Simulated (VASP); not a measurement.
Computed with HSE06 screened hybrid, VASP's PBE PAW potentials (set 64) (plane waves; VASP).

The input files of a VASP run:

File KPOINTS:
```
Automatic mesh
0
Gamma
1 1 1
0 0 0
```

INCAR:
```
# general
SYSTEM   = AlB31N32
PREC     = Normal
ENCUT    = 400   # plane-wave cut-off (eV)
LREAL    = Auto   # projection in real space or not
LASPH    = T
ISYM     = 0
NELECT   = 255.0

# electronic loop
EDIFF    = 1E-5
NELM     = 50   # most electronic steps
NELMIN   = 4
ALGO     = Normal   # blocked Davidson

# smearing
ISMEAR   = 0   # Gaussian
SIGMA    = 0.05   # width (eV)

# functional
GGA      = PE
LHFCALC  = T
AEXX     = 0.25
HFSCREEN = 0.2
PRECFOCK = Fast

# spin
ISPIN    = 2   # spin-polarised
MAGMOM   = 64*0.0156
NUPDOWN  = 1

# ions
ISIF     = 0

# output
LWAVE    = F
LCHARG   = F
LORBIT   = 10
```

File POSCAR:
```
AlB31N32
1
    7.2488848260     0.0000000000     0.0000000000
    0.0000000000     7.2488848260     0.0000000000
    0.0000000000     0.0000000000     7.2488848260
B N Al
31 32 1
Direct
  0.4992560513   0.0000725034   0.0001412346
  0.7500816068   0.2495605005   0.9993911898
  0.7500338975   0.9992820014   0.2497239987
  0.9995761337   0.0000292792   0.0001554824
  0.2490539677   0.2495240510   0.0008661295
  0.4995981208   0.5000481363   0.0001108659
  0.7501296328   0.7505954184   0.0008249269
  0.2490146074   0.0007574141   0.2496329830
  0.5015645030   0.2462524988   0.2463289449
  0.7534432099   0.4981531013   0.2463470896
  0.4995745906   0.9999536794   0.5001935676
  0.7534287504   0.2462844617   0.4982822618
  0.7501221467   0.0007239061   0.7507004225
  0.9995881677   0.5004248211   0.0001291977
  0.2489784519   0.7506462688   0.9993511892
  0.0003660881   0.2495969946   0.2497083642
  0.2454653306   0.5026879076   0.2461480799
  0.4969735542   0.7541744205   0.2461293573
  0.9995983448   0.0000397601   0.5005530441
  0.2455341668   0.2461037366   0.5027683819
  0.7535700518   0.7541300861   0.5027787898
  0.2490473698   0.9992956218   0.7507097864
  0.4970437837   0.2461214391   0.7542584792
  0.7535752729   0.5026763689   0.7542721289
  0.9989035164   0.7506096304   0.2496519731
  0.9997172962   0.5000890116   0.5002169999
  0.2458756083   0.7538292710   0.4980261207
  0.9989218503   0.2495057920   0.7507325370
  0.2458982544   0.4979293740   0.7539325939
  0.5017312997   0.7537853503   0.7539403749
  0.0003813295   0.7506306972   0.7507178145
  0.6260646532   0.1216139530   0.1217262635
  0.8780748849   0.3735926965   0.1216969545
  0.8780747961   0.1216242071   0.3737396570
  0.1255241313   0.1240560098   0.1241538336
  0.3755838793   0.3741335872   0.1240490479
  0.6255287272   0.6240971899   0.1239949675
  0.8756173414   0.8741222749   0.1241674371
  0.3756083326   0.1239097043   0.3742271821
  0.6406740907   0.3590133321   0.3590896510
  0.8757972362   0.6240850767   0.3742594495
  0.6255100754   0.1239121816   0.6241961488
  0.8757693754   0.3741404378   0.6242084345
  0.8756264884   0.1240316361   0.8742569729
  0.1229540487   0.6243993197   0.1215877345
  0.3752618738   0.8767320807   0.1215736660
  0.1253996577   0.3742622748   0.3743303237
  0.3605399616   0.6391251203   0.3590424714
  0.6254231461   0.8742855687   0.3743281229
  0.1230444601   0.1215239641   0.6244658110
  0.3606089493   0.3590344308   0.6391974168
  0.6406101612   0.6390721128   0.6392061426
  0.8781782019   0.8766653724   0.6244613063
  0.3753114797   0.1215324579   0.8767834831
  0.6254640026   0.3742258913   0.8744300767
  0.8781815877   0.6243784611   0.8767472319
  0.1231461980   0.8765508009   0.3738608550
  0.1253699454   0.6241296721   0.6242369230
  0.3755583347   0.8743266638   0.6242457289
  0.1231868075   0.3737349467   0.8766410231
  0.3755519015   0.6241127985   0.8744631815
  0.6259410256   0.8765038221   0.8766328316
  0.1255075698   0.8742029161   0.8742426035
  0.4999327194   0.4998285345   0.4997647571
```

POTCAR, in this order: B N Al (PBE.64 set). Program: vasp_gam. Read from the step before: WAVECAR.

What VASP printed:

OUTCAR:
```
 ion  position               nearest neighbor table
   1  0.499  0.000  0.000-  54 1.54  46 1.54  32 1.55  62 1.56
   2  0.750  0.250  0.999-  55 1.57  32 1.57  33 1.57  44 1.57
   3  0.750  0.999  0.250-  49 1.57  32 1.57  34 1.57  38 1.57
   4  1.000  0.000  0.000-  44 1.56  38 1.56  35 1.57  63 1.58
   5  0.249  0.250  0.001-  35 1.56  60 1.57  36 1.57  54 1.58
   6  0.500  0.500  0.000-  61 1.56  37 1.56  36 1.56  55 1.58
   7  0.750  0.751  0.001-  38 1.56  37 1.57  62 1.57  56 1.58
   8  0.249  0.001  0.250-  35 1.56  57 1.57  39 1.57  46 1.58
   9  0.502  0.246  0.246-  40 1.53  32 1.56  36 1.57  39 1.57  64 2.60
  10  0.753  0.498  0.246-  40 1.53  33 1.56  41 1.57  37 1.57  64 2.60
  11  0.500  1.000  0.500-  59 1.56  39 1.56  42 1.56  49 1.58
  12  0.753  0.246  0.498-  40 1.53  34 1.56  43 1.57  42 1.57  64 2.60
  13  0.750  0.001  0.751-  44 1.56  42 1.57  62 1.57  53 1.58
  14  1.000  0.500  0.000-  56 1.54  45 1.54  33 1.55  60 1.56
  15  0.249  0.751  0.999-  63 1.56  45 1.57  46 1.57  61 1.58
  16  0.000  0.250  0.250-  47 1.57  34 1.57  33 1.57  35 1.57
  17  0.245  0.503  0.246-  48 1.53  45 1.54  47 1.58  36 1.59  64 2.60
  18  0.497  0.754  0.246-  48 1.53  46 1.54  49 1.58  37 1.59  64 2.60
  19  1.000  0.000  0.501-  53 1.54  50 1.54  34 1.55  57 1.56
  20  0.246  0.246  0.503-  51 1.53  50 1.54  47 1.58  39 1.59  64 2.60
  21  0.754  0.754  0.503-  52 1.53  53 1.54  49 1.58  41 1.59  64 2.60
  22  0.249  0.999  0.751-  63 1.56  50 1.57  54 1.57  59 1.58
  23  0.497  0.246  0.754-  51 1.53  54 1.54  55 1.58  42 1.59  64 2.60
  24  0.754  0.503  0.754-  52 1.53  56 1.54  55 1.58  43 1.59  64 2.60
  25  0.999  0.751  0.250-  38 1.56  41 1.57  57 1.57  45 1.58
  26  1.000  0.500  0.500-  58 1.56  41 1.56  43 1.56  47 1.58
  27  0.246  0.754  0.498-  57 1.55  48 1.55  59 1.58  58 1.58  64 2.60
  28  0.999  0.250  0.751-  44 1.56  43 1.57  60 1.57  50 1.58
  29  0.246  0.498  0.754-  60 1.55  51 1.55  61 1.58  58 1.58  64 2.60
  30  0.502  0.754  0.754-  62 1.55  52 1.55  61 1.58  59 1.58  64 2.60
  31  0.000  0.751  0.751-  63 1.56  56 1.57  53 1.57  58 1.58
  32  0.626  0.122  0.122-   1 1.55   9 1.56   2 1.57   3 1.57
  33  0.878  0.374  0.122-  14 1.55  10 1.56  16 1.57   2 1.57
  34  0.878  0.122  0.374-  19 1.55  12 1.56  16 1.57   3 1.57
  35  0.126  0.124  0.124-   8 1.56   5 1.56   4 1.57  16 1.57
  36  0.376  0.374  0.124-   6 1.56   5 1.57   9 1.57  17 1.59
  37  0.626  0.624  0.124-   6 1.56   7 1.57  10 1.57  18 1.59
  38  0.876  0.874  0.124-  25 1.56   7 1.56   4 1.56   3 1.57
  39  0.376  0.124  0.374-  11 1.56   8 1.57   9 1.57  20 1.59
...
```

OSZICAR:
```
       N       E                     dE             d eps       ncg     rms          rms(c)
DAV:   1    -0.651874709280E+03   -0.65187E+03   -0.78443E+00   640   0.839E+00    0.919E+00
DAV:   2    -0.651910009772E+03   -0.35300E-01   -0.13303E-01   720   0.920E-01    0.733E+00
DAV:   3    -0.651892073108E+03    0.17937E-01   -0.10014E-02   736   0.280E-01    0.476E+00
DAV:   4    -0.651887020830E+03    0.50523E-02   -0.57146E-03   736   0.186E-01    0.287E+00
DAV:   5    -0.651885769812E+03    0.12510E-02   -0.12452E-03   736   0.902E-02    0.169E+00
DAV:   6    -0.651885375853E+03    0.39396E-03   -0.26193E-04   728   0.465E-02    0.982E-01
DAV:   7    -0.651885258702E+03    0.11715E-03   -0.80744E-05   712   0.271E-02    0.565E-01
DAV:   8    -0.651885225228E+03    0.33474E-04   -0.18523E-05   448   0.140E-02    0.330E-01
DAV:   9    -0.651885215588E+03    0.96399E-05   -0.68815E-06   416   0.888E-03
   1 F= -.65188522E+03 E0= -.65188522E+03  d E =-.480776E-12  mag=     1.0000
```

### OUTCAR
```
------------------------ aborting loop because EDIFF is reached ----------------------------------------
  volume of cell :      380.90
      direct lattice vectors                 reciprocal lattice vectors
     7.248884826  0.000000000  0.000000000     0.137952254  0.000000000  0.000000000
     0.000000000  7.248884826  0.000000000     0.000000000  0.137952254  0.000000000
     0.000000000  0.000000000  7.248884826     0.000000000  0.000000000  0.137952254
  FREE ENERGIE OF THE ION-ELECTRON SYSTEM (eV)
  ---------------------------------------------------
  free  energy   TOTEN  =      -651.8852155882 eV

  energy  without entropy=     -651.8852155882  energy(sigma->0) =     -651.88521559

  exchange ACFDT corr.  =         0.00000000  see jH, gK, PRB 81, 115126

 total charge

# of ion       s       p       d       tot
------------------------------------------
    1        0.687   1.387   0.000   2.074
    2        0.674   1.337   0.000   2.011
    3        0.674   1.337   0.000   2.010
    4        0.673   1.336   0.000   2.010
    5        0.674   1.337   0.000   2.011
    6        0.674   1.339   0.000   2.013
    7        0.674   1.337   0.000   2.011
    8        0.674   1.337   0.000   2.011
    9        0.677   1.353   0.000   2.029
   10        0.677   1.352   0.000   2.029
   11        0.674   1.339   0.000   2.013
   12        0.677   1.352   0.000   2.029
   13        0.674   1.337   0.000   2.011
   14        0.687   1.387   0.000   2.074
   15        0.674   1.337   0.000   2.011
   16        0.674   1.337   0.000   2.011
   17        0.677   1.355   0.000   2.032
   18        0.677   1.355   0.000   2.032
   19        0.687   1.387   0.000   2.074
   20        0.677   1.355   0.000   2.032
   21        0.677   1.355   0.000   2.032
   22        0.674   1.337   0.000   2.011
   23        0.677   1.355   0.000   2.032
   24        0.677   1.355   0.000   2.032
   25        0.674   1.337   0.000   2.011
   26        0.674   1.339   0.000   2.013
   27        0.676   1.353   0.000   2.029
   28        0.674   1.337   0.000   2.010
   29        0.676   1.353   0.000   2.029
   30        0.676   1.353   0.000   2.029
   31        0.674   1.337   0.000   2.011
   32        1.232   2.716   0.000   3.947
   33        1.232   2.715   0.000   3.947
   34        1.232   2.715   0.000   3.947
   35        1.230   2.714   0.000   3.944
   36        1.227   2.698   0.000   3.925
   37        1.227   2.698   0.000   3.925
   38        1.230   2.714   0.000   3.944
   39        1.227   2.698   0.000   3.925
   40        1.239   2.771   0.000   4.010
   41        1.227   2.698   0.000   3.925
   42        1.227   2.698   0.000   3.925
   43        1.227   2.698   0.000   3.925
   44        1.230   2.714   0.000   3.944
   45        1.231   2.722   0.000   3.953
   46        1.231   2.722   0.000   3.953
   47        1.227   2.698   0.000   3.925
   48        1.239   2.777   0.000   4.016
   49        1.227   2.698   0.000   3.925
   50        1.231   2.722   0.000   3.953
   51        1.239   2.777   0.000   4.016
   52        1.239   2.777   0.000   4.016
   53        1.231   2.722   0.000   3.954
   54        1.231   2.722   0.000   3.953
   55        1.227   2.698   0.000   3.925
   56        1.231   2.722   0.000   3.954
   57        1.231   2.717   0.000   3.949
   58        1.227   2.700   0.000   3.927
   59        1.227   2.700   0.000   3.927
   60        1.231   2.717   0.000   3.949
   61        1.227   2.700   0.000   3.927
   62        1.231   2.717   0.000   3.949
   63        1.229   2.716   0.000   3.946
   64        0.505   0.620   0.000   1.125
--------------------------------------------------
tot         60.843 129.399   0.000 190.243

 magnetization (x)

# of ion       s       p       d       tot
------------------------------------------
    1       -0.001   0.000   0.000  -0.001
    2       -0.001  -0.001   0.000  -0.002
    3       -0.001  -0.001   0.000  -0.002
    4       -0.001  -0.001   0.000  -0.002
    5       -0.001  -0.001   0.000  -0.002
    6       -0.001  -0.000   0.000  -0.001
    7       -0.001  -0.001   0.000  -0.002
    8       -0.001  -0.001   0.000  -0.002
    9       -0.001   0.000   0.000  -0.001
   10       -0.001   0.000   0.000  -0.001
   11       -0.001  -0.000   0.000  -0.001
   12       -0.001   0.000   0.000  -0.001
   13       -0.001  -0.001   0.000  -0.002
   14       -0.001   0.000   0.000  -0.001
   15       -0.001  -0.001   0.000  -0.002
   16       -0.001  -0.001   0.000  -0.002
   17       -0.001  -0.000   0.000  -0.002
   18       -0.001  -0.000   0.000  -0.002
   19       -0.001   0.000   0.000  -0.001
   20       -0.001  -0.000   0.000  -0.002
   21       -0.001  -0.000   0.000  -0.002
...
```
(Selected blocks of OUTCAR.)

The cell is charged, with a uniform compensating background. The supercell is sampled at Γ alone, which is coarse: total energies, pressure and levels can be off, energies of defects by several tenths of an eV.

The cell is a supercell with a defect, built from BN (zinc blende): Al_B, charge +1. Al has as many valence electrons as the B it replaces, and the missing electron leaves a hole spread over all the N atoms, with no moment on Al: a hole in the valence band, not a charge state bound to the defect. The cell's shape comes from a PBE relaxation.
